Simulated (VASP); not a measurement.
# LaBi (F-43m) in VASP: a series of runs

The runs below take LaBi through single point, with HSE06, PBE.

Program: VASP 6.6.1. These are calculated values, not measurements. Logs are shortened: lines on timing, memory, paths and dates and some standing lists are left out, and cuts for length are marked.

## 1. Starting point

Symmetry: F-43m, No. 216, cubic system. The conventional cell has a = 7.388 Å, b = 7.388 Å, c = 7.388 Å, α = 90.00°, β = 90.00°, γ = 90.00°. Around La (site symmetry -43m) lie 4 Bi at 3.20 Å. Bi (site symmetry -43m) has 4 La at 3.20 Å as nearest neighbours.

The cell was built by a generator and needn't be a form met in nature.

## 2. Single point, HSE06

File POSCAR:

```
LaBi
1.0
    0.0000000000      3.6940207657      3.6940207657
    3.6940207657      0.0000000000      3.6940207657
    3.6940207657      3.6940207657      0.0000000000
La Bi
1 1
Direct
    0.0000000000      0.0000000000      0.0000000000
    0.2500000000      0.2500000000      0.2500000000
```

File INCAR.step1:

```
SYSTEM = LaBi
  PREC = Accurate
  ENCUT = 520
  EDIFF = 1E-5
  ISMEAR = 0
  SIGMA = 0.01
  LREAL = .False.
  LASPH = .True.
  NELM = 100
  ALGO = Normal
  ISIF = 2
  LWAVE = .True.
  LCHARG = .False.
  NBANDS = 20
  GGA = PE
```

File INCAR.step2:

```
SYSTEM = LaBi
  PREC = Accurate
  ENCUT = 520
  EDIFF = 1E-6
  ISMEAR = 0
  SIGMA = 0.01
  LREAL = .False.
  LASPH = .True.
  NELM = 100
  ALGO = Normal
  ISIF = 2
  LWAVE = .False.
  LCHARG = .False.
  GGA = PE
  LHFCALC = .True.
  HFSCREEN = 0.2079
  PRECFOCK = Normal
  NBANDS = 20
  ISTART = 1
```

File KPOINTS:

```
Automatic mesh
0
Gamma
  4 4 4
  0 0 0
```

Potentials or basis: VASP PAW PBE potentials, release 64 (La, Bi_d).

Launch:

```
> cat potpaw_PBE.64/La/POTCAR potpaw_PBE.64/Bi_d/POTCAR > POTCAR
> cp INCAR.step1 INCAR
> mpirun -np 1 vasp_std > vasp.out
> cp INCAR.step2 INCAR
> mpirun -np 1 vasp_std > vasp.out
```

OUTCAR:

```text
SYSTEM = LaBi
   PREC = Accurate
   ENCUT = 520
   EDIFF = 1E-6
   ISMEAR = 0
   LREAL = .False.
   LASPH = .True.
   NELM = 100
   ISIF = 2
   GGA = PE
   LHFCALC = .True.
   HFSCREEN = 0.2079
   PRECFOCK = Normal
   ISTART = 1

 ion  position               nearest neighbor table
   1  0.000  0.000  0.000-   2 3.20   2 3.20   2 3.20   2 3.20
   2  0.250  0.250  0.250-   1 3.20   1 3.20   1 3.20   1 3.20

  LATTYP: Found a face centered cubic cell.
 ALAT       =     7.3880415314

  Lattice vectors:

 A1 = (   0.0000000000,   3.6940207657,   3.6940207657)
 A2 = (   3.6940207657,   0.0000000000,   3.6940207657)
 A3 = (   3.6940207657,   3.6940207657,   0.0000000000)

Analysis of symmetry for initial positions (statically):
=====================================================================
 Subroutine PRICEL returns:
 Original cell was already a primitive cell.

 Routine SETGRP: Setting up the symmetry group for a
 face centered cubic supercell.

 Subroutine GETGRP returns: Found 24 space group operations
 (whereof 24 operations were pure point group operations)
 out of a pool of 48 trial point group operations.

The static configuration has the point symmetry T_d .

Analysis of symmetry for dynamics (positions and initial velocities):
=====================================================================
 Subroutine PRICEL returns:
 Original cell was already a primitive cell.

 Routine SETGRP: Setting up the symmetry group for a
 face centered cubic supercell.

 Subroutine GETGRP returns: Found 24 space group operations
 (whereof 24 operations were pure point group operations)
 out of a pool of 48 trial point group operations.

The dynamic configuration has the point symmetry T_d .

 Subroutine INISYM returns: Found 24 space group operations
 (whereof 24 operations are pure point group operations),
 and found     1 'primitive' translations

----------------------------------------------------------------------------------------

                                     Primitive cell

  volume of cell :     100.8157

  direct lattice vectors                    reciprocal lattice vectors
     0.000000000  3.694020766  3.694020766    -0.135353868  0.135353868  0.135353868
     3.694020766  0.000000000  3.694020766     0.135353868 -0.135353868  0.135353868
     3.694020766  3.694020766  0.000000000     0.135353868  0.135353868 -0.135353868

  length of vectors
     5.224134267  5.224134267  5.224134267     0.234439777  0.234439777  0.234439777

  position of ions in fractional coordinates (direct lattice)
     0.000000000  0.000000000  0.000000000
     0.250000000  0.250000000  0.250000000

  ion indices of the primitive-cell ions
   primitive index   ion index
                 1           1
                 2           2

----------------------------------------------------------------------------------------

 KPOINTS: Automatic mesh

Automatic generation of k-mesh.
 Grid dimensions read from file:
 generate k-points for:    4    4    4

 Generating k-lattice:

  Cartesian coordinates                     Fractional coordinates (reciprocal lattice)
    -0.033838467  0.033838467  0.033838467     0.250000000  0.000000000  0.000000000
     0.033838467 -0.033838467  0.033838467     0.000000000  0.250000000  0.000000000
     0.033838467  0.033838467 -0.033838467     0.000000000  0.000000000  0.250000000

  Length of vectors
     0.058609944  0.058609944  0.058609944

  Shift w.r.t. Gamma in fractional coordinates (k-lattice)
     0.000000000  0.000000000  0.000000000

 Subroutine IBZKPT returns following result:
 ===========================================

 Found      8 irreducible k-points:

 Following reciprocal coordinates:
            Coordinates               Weight
  0.000000  0.000000  0.000000      1.000000
  0.250000  0.000000  0.000000      8.000000
  0.500000  0.000000  0.000000      4.000000
  0.250000  0.250000  0.000000      6.000000
  0.500000  0.250000  0.000000     24.000000
 -0.250000  0.250000  0.000000     12.000000
  0.500000  0.500000  0.000000      3.000000
 -0.250000  0.500000  0.250000      6.000000
   k-points           NKPTS =      8   k-points in BZ     NKDIM =     64   number of bands    NBANDS=     20
   number of dos      NEDOS =    301   number of ions     NIONS =      2
   total plane-waves  NPLWV =  64000
   dimension x,y,z NGX =    40 NGY =   40 NGZ =   40
   dimension x,y,z NGXF=    80 NGYF=   80 NGZF=   80
   ions per type =               1   1
   NGX,Y,Z   is equivalent  to a cutoff of  12.73, 12.73, 12.73 a.u.
   NGXF,Y,Z  is equivalent  to a cutoff of  25.46, 25.46, 25.46 a.u.
 SYSTEM =  LaBi
   PREC   = accura    normal or accurate (medium, high low for compatibility)
   ISTART =      1    job   : 0-new  1-cont  2-samecut
   ICHARG =      0    charge: 1-file 2-atom 10-const
   ISPIN  =      1    spin polarized calculation?
   LNONCOLLINEAR =      F non collinear calculations
   LSORBIT =      F    spin-orbit coupling
   LASPH  =      T    aspherical Exc in radial PAW
   ENCUT  =  520.0 eV  38.22 Ry    6.18 a.u.   9.71  9.71  9.71*2*pi/ulx,y,z
   NELM   =    100;   NELMIN=  2; NELMDL=  0     # of ELM steps
   EDIFF  = 0.1E-05   stopping-criterion for ELM
   LREAL  =      F    real-space projection
   EDIFFG = 0.1E-04   stopping-criterion for IOM
   NSW    =      0    number of steps for IOM
   IBRION =     -1    ionic relax: 0-MD 1-quasi-New 2-CG
   NFREE  =      0    steps in history (QN), initial steepest desc. (CG)
   ISIF   =      2    stress and relaxation
   ISYM   =      3    0-nonsym 1-usesym 2-fastsym
   POTIM  = 0.5000    time-step for ionic-motion
   TEBEG  =    0.0;   TEEND  =   0.0 temperature during run
   PSTRESS=    0.0 pullay stress
   NELECT =      26.0000    total number of electrons
   NUPDOWN=      -1.0000    fix difference up-down
   EMIN   =  10.00;   EMAX   =-10.00  energy-range for DOS
   EFERMI =   0.00;   METHOD = LEGACY
   ISMEAR =     0;   SIGMA  =   0.01  broadening in eV -4-tet -1-fermi 0-gaus
   EFERMI_NEDOS =   21; number of points for ismear=-14 and -15
   IALGO  =     38    algorithm
   IMIX   =      1    mixing-type and parameters
     AMIX     =   0.40;   BMIX     =  1.00
     AMIX_MAG =   1.60;   BMIX_MAG =  1.00
  volume/ion in A,a.u.               =      50.41       340.17
  Fermi-wavevector in a.u.,A,eV,Ry     =   1.042053  1.969195 14.774228  1.085875
  Thomas-Fermi vector in A             =   2.176701
   LORBIT       =      0    0 simple, 1 ext, 2 COOP (PROOUT), +10 PAW based schemes
   GGA     = PE    functional components
   LHFCALC =     T    Hartree Fock is set to
   PRECFOCK=normal    Normal, Fast or Accurate (Low or Medium for compatibility)
   ENCUT4O =  -1.0   cutoff for four orbital integrals eV
   NKREDX  =     1    reduce k-point grid by
   NKREDY  =     1    reduce k-point grid by
   NKREDZ  =     1    reduce k-point grid by
   AEXX    =    0.2500 exact exchange contribution
   HFSCREEN=    0.2079 screening length (either q_TF or 0.3 A-1)
   HFSCREENC=   0.2079 screening length for correlation (either q_TF or 0.3 A-1)
   ENCUTFOCK=  -1.0 apply spherical cutoff to Coloumb kernel
   IVDW    =     0    specifies the selected vdW correction
   LEPSILON=     F    determine dielectric tensor
   LRPA    =     F    only Hartree local field effects (RPA)
 non-spin polarized calculation
 Gauss-broadening in eV      SIGMA  =   0.01
  energy-cutoff  :      520.00
  volume of cell :      100.82
 maximum number of plane-waves:      2733
 NGX is ok and might be reduce to    40
  NGX = 30; NGY = 30; NGZ = 30

 number of electron      26.0000005 magnetization

 Free energy of the ion-electron system (eV)
  ---------------------------------------------------
  ext. energy  EPLUGINS =         0.00000000
  ---------------------------------------------------
  free energy    TOTEN  =       -11.05942472 eV

  energy without entropy =      -11.05942472  energy(sigma->0) =      -11.05942472

 E-fermi :   3.1145     XC(G=0):  -6.5919

 val. band max:        3.0585380329   @ k =  -0.2500   0.5000   0.2500
 cond. band min:       4.7975699705   @ k =  -0.2500   0.5000   0.2500
 fundamental gap:      1.7390319375
 Fermi energy:         3.1144686261

 k-point     1 :       0.0000    0.0000    0.0000
  band No.  band energies     occupation
      1     -32.2772      2.00000
      2     -19.5552      2.00000
      3     -19.5552      2.00000
      4     -19.5552      2.00000
      5     -19.5061      2.00000
      6     -19.5061      2.00000
[... 12 lines left out ...]
     19       7.2266      0.00000
     20       7.4593      0.00000

 k-point     2 :       0.2500    0.0000    0.0000
  band No.  band energies     occupation
      1     -32.2754      2.00000
      2     -19.5522      2.00000
      3     -19.5522      2.00000
      4     -19.5420      2.00000
      5     -19.5062      2.00000
      6     -19.5062      2.00000
[... 12 lines left out ...]
     19       7.3913      0.00000
     20       7.4628      0.00000

 k-point     3 :       0.5000    0.0000    0.0000
  band No.  band energies     occupation
      1     -32.2736      2.00000
      2     -19.5493      2.00000
      3     -19.5493      2.00000
      4     -19.5284      2.00000
      5     -19.5061      2.00000
      6     -19.5061      2.00000
[... 12 lines left out ...]
     19       7.0417      0.00000
     20       7.4664      0.00000

 k-point     4 :       0.2500    0.2500    0.0000
  band No.  band energies     occupation
      1     -32.2748      2.00000
      2     -19.5492      2.00000
      3     -19.5492      2.00000
      4     -19.5414      2.00000
      5     -19.5073      2.00000
      6     -19.5053      2.00000
[... 12 lines left out ...]
     19       7.3847      0.00000
     20       7.4101      0.00000

 k-point     5 :       0.5000    0.2500    0.0000
  band No.  band energies     occupation
      1     -32.2730      2.00000
      2     -19.5462      2.00000
      3     -19.5461      2.00000
      4     -19.5279      2.00000
      5     -19.5075      2.00000
      6     -19.5054      2.00000
[... 12 lines left out ...]
     19       7.3995      0.00000
     20       7.4196      0.00000

 k-point     6 :      -0.2500    0.2500    0.0000
  band No.  band energies     occupation
      1     -32.2736      2.00000
      2     -19.5491      2.00000
      3     -19.5470      2.00000
      4     -19.5309      2.00000
      5     -19.5064      2.00000
      6     -19.5062      2.00000
[... 12 lines left out ...]
     19       7.4011      0.00000
     20       7.4377      0.00000

 k-point     7 :       0.5000    0.5000    0.0000
  band No.  band energies     occupation
      1     -32.2724      2.00000
      2     -19.5432      2.00000
      3     -19.5432      2.00000
      4     -19.5266      2.00000
      5     -19.5092      2.00000
      6     -19.5045      2.00000
[... 12 lines left out ...]
     19       7.2701      0.00000
     20       7.4519      0.00000

 k-point     8 :      -0.2500    0.5000    0.2500
  band No.  band energies     occupation
      1     -32.2724      2.00000
      2     -19.5450      2.00000
      3     -19.5436      2.00000
      4     -19.5248      2.00000
      5     -19.5076      2.00000
      6     -19.5056      2.00000
[... 12 lines left out ...]
     19       7.3840      0.00000
     20       7.4474      0.00000

------------------------ aborting loop because EDIFF is reached ----------------------------------------

  FORCE on cell =-STRESS in cart. coord.  units (eV):
  Direction    XX          YY          ZZ          XY          YZ          ZX
  --------------------------------------------------------------------------------------
  -------------------------------------------------------------------------------------
  Total       -0.1119904     -0.1119904     -0.1119904     -0.0000000     -0.0000000     -0.0000000
  in kB       -1.7797676     -1.7797676     -1.7797676     -0.0000000     -0.0000000     -0.0000000
  external PRESSURE =      -1.7797676 kB  Pullay stress =       0.0000000 kB

 VOLUME and BASIS-vectors are now :
 -----------------------------------------------------------------------------
  energy-cutoff  :      520.00
  volume of cell :      100.82
      direct lattice vectors                 reciprocal lattice vectors
     0.000000000  3.694020766  3.694020766    -0.135353868  0.135353868  0.135353868
     3.694020766  0.000000000  3.694020766     0.135353868 -0.135353868  0.135353868
     3.694020766  3.694020766  0.000000000     0.135353868  0.135353868 -0.135353868

 POSITION                                       TOTAL-FORCE (eV/Angst)
 -----------------------------------------------------------------------------------
      0.00000      0.00000      0.00000        -0.000000     -0.000000     -0.000000
      1.84701      1.84701      1.84701         0.000000      0.000000      0.000000
 -----------------------------------------------------------------------------------
    total drift:                               -0.000045     -0.000006      0.000001

  FREE ENERGIE OF THE ION-ELECTRON SYSTEM (eV)
  ---------------------------------------------------
  free  energy   TOTEN  =       -11.0594247223 eV

  energy  without entropy=      -11.0594247223  energy(sigma->0) =      -11.05942472
```

Run time: 27 min. Hardware: 1 thread of Intel Xeon Platinum 8488C (Sapphire Rapids), shared host; peak memory 0.35 GiB.

What came out:

```yaml
Free_energy: -11.0594 eV
Pressure: -0.2 GPa
Band_gap_on_the_k_mesh: 1.74 eV, direct
```

Caveat: the PAW data sets were made with another functional, which shifts forces and pressure a little; spin-orbit coupling is left out, which as a rule narrows the gap of such compounds by several tenths of an eV. A k mesh can miss the band edges.

## 3. Single point, PBE

File INCAR:

```
SYSTEM = LaBi
PREC = Accurate
ENCUT = 520
EDIFF = 1E-7
ISMEAR = 0
SIGMA = 0.01
LREAL = .False.
LASPH = .True.
NELM = 100
ALGO = Fast
ISIF = 2
LWAVE = .False.
LCHARG = .False.
GGA = PE
NBANDS = 20
```

File KPOINTS:

```
regular mesh
0
Gamma
  4 4 4
  0 0 0
```

POSCAR is that of step 2.

Potentials or basis: VASP PAW PBE potentials, release 64 (La, Bi_d).

Launch:

```
> cat potpaw_PBE.64/La/POTCAR potpaw_PBE.64/Bi_d/POTCAR > POTCAR
> mpirun -np 1 vasp_std > vasp.out
```

OUTCAR:

```text
SYSTEM = LaBi
   PREC = Accurate
   ENCUT = 520
   EDIFF = 1E-7
   ISMEAR = 0
   LREAL = .False.
   LASPH = .True.
   NELM = 100
   ISIF = 2
   GGA = PE

 ion  position               nearest neighbor table
   1  0.000  0.000  0.000-   2 3.20   2 3.20   2 3.20   2 3.20
   2  0.250  0.250  0.250-   1 3.20   1 3.20   1 3.20   1 3.20

  LATTYP: Found a face centered cubic cell.
 ALAT       =     7.3880415314

  Lattice vectors:

 A1 = (   0.0000000000,   3.6940207657,   3.6940207657)
 A2 = (   3.6940207657,   0.0000000000,   3.6940207657)
 A3 = (   3.6940207657,   3.6940207657,   0.0000000000)

Analysis of symmetry for initial positions (statically):
=====================================================================
 Subroutine PRICEL returns:
 Original cell was already a primitive cell.

 Routine SETGRP: Setting up the symmetry group for a
 face centered cubic supercell.

 Subroutine GETGRP returns: Found 24 space group operations
 (whereof 24 operations were pure point group operations)
 out of a pool of 48 trial point group operations.

The static configuration has the point symmetry T_d .

[... 142 lines left out ...]
  free energy    TOTEN  =        -9.83693170 eV

  energy without entropy =       -9.83693170  energy(sigma->0) =       -9.83693170

 E-fermi :   3.5209     XC(G=0):  -7.8152

 val. band max:        3.4221133038   @ k =  -0.2500   0.5000   0.2500
 cond. band min:       4.6574019245   @ k =  -0.2500   0.5000   0.2500
 fundamental gap:      1.2352886207
 Fermi energy:         3.5208809365

 k-point     1 :       0.0000    0.0000    0.0000
  band No.  band energies     occupation
      1     -29.3253      2.00000
      2     -17.5379      2.00000
      3     -17.5379      2.00000
      4     -17.5379      2.00000
      5     -17.4911      2.00000
      6     -17.4911      2.00000
[... 173 lines left out ...]
     19       5.5612      0.00000
     20       5.5834      0.00000

------------------------ aborting loop because EDIFF is reached ----------------------------------------

  FORCE on cell =-STRESS in cart. coord.  units (eV):
  Direction    XX          YY          ZZ          XY          YZ          ZX
  --------------------------------------------------------------------------------------
  -------------------------------------------------------------------------------------
  Total        0.0982160      0.0982160      0.0982160      0.0000000      0.0000000      0.0000000
  in kB        1.5608639      1.5608639      1.5608639      0.0000000      0.0000000      0.0000000
  external PRESSURE =       1.5608639 kB  Pullay stress =       0.0000000 kB

 VOLUME and BASIS-vectors are now :
 -----------------------------------------------------------------------------
  energy-cutoff  :      520.00
  volume of cell :      100.82
      direct lattice vectors                 reciprocal lattice vectors
     0.000000000  3.694020766  3.694020766    -0.135353868  0.135353868  0.135353868
     3.694020766  0.000000000  3.694020766     0.135353868 -0.135353868  0.135353868
     3.694020766  3.694020766  0.000000000     0.135353868  0.135353868 -0.135353868

 POSITION                                       TOTAL-FORCE (eV/Angst)
 -----------------------------------------------------------------------------------
      0.00000      0.00000      0.00000        -0.000000     -0.000000     -0.000000
      1.84701      1.84701      1.84701         0.000000      0.000000      0.000000
 -----------------------------------------------------------------------------------
    total drift:                                0.000000      0.000000      0.000000

  FREE ENERGIE OF THE ION-ELECTRON SYSTEM (eV)
  ---------------------------------------------------
  free  energy   TOTEN  =        -9.8369316976 eV

  energy  without entropy=       -9.8369316976  energy(sigma->0) =       -9.83693170
```

stdout:

```text
POSCAR found type information on POSCAR LaBi
 POSCAR found :  2 types and       2 ions
 scaLAPACK will be used
 LDA part: xc-table for (Slater+PW92), standard interpolation
 POSCAR, INCAR and KPOINTS ok, starting setup
 FFT: planning ... GRIDC
[... 14 lines left out ...]
 num prob RMM:  53    -0.983692880770E+01   -0.42756E-06   -0.45991E-06   384   0.708E-03    0.565E-04
 num prob RMM:  55    -0.983692954979E+01   -0.34344E-06   -0.37312E-06   370   0.602E-03    0.596E-04
 num prob RMM:  57    -0.983693013449E+01   -0.26871E-06   -0.29410E-06   354   0.548E-03    0.620E-04
 num prob RMM:  59    -0.983693059813E+01   -0.21830E-06   -0.23498E-06   336   0.468E-03    0.638E-04
 num prob RMM:  60    -0.983693079165E+01   -0.19352E-06   -0.21153E-06   326   0.410E-03    0.652E-04
 num prob RMM:  62    -0.983693112983E+01   -0.15854E-06   -0.17047E-06   317   0.375E-03    0.644E-04
 num prob RMM:  65    -0.983693150403E+01   -0.10575E-06   -0.12038E-06   316   0.326E-03    0.676E-04
```

Run time: 86 s. Hardware: 1 thread of Intel Xeon Platinum 8488C (Sapphire Rapids), shared host; peak memory 0.25 GiB.

Results:

- Free energy: -9.8369 eV
- Pressure: 0.2 GPa
- Band gap on the k mesh: 1.24 eV, direct

Levels at points of the mesh, in eV from the valence-band top:
```
           k point  band 10  band 11  band 12  band 13  band 14  band 15  band 16  band 17
(0.00, 0.00, 0.00)    -9.40    -0.89    -0.89    -0.89     1.28     2.01     2.01     2.01
(0.50, 0.00, 0.00)    -9.06    -1.26    -0.59    -0.59     1.85     1.94     1.94     1.94
(0.50, 0.50, 0.00)    -8.95    -1.69    -0.02    -0.02     1.28     1.94     1.98     2.02
```

Caveat: spin-orbit coupling is left out, which as a rule narrows the gap of such compounds by several tenths of an eV.

[end of part 1 of 2]
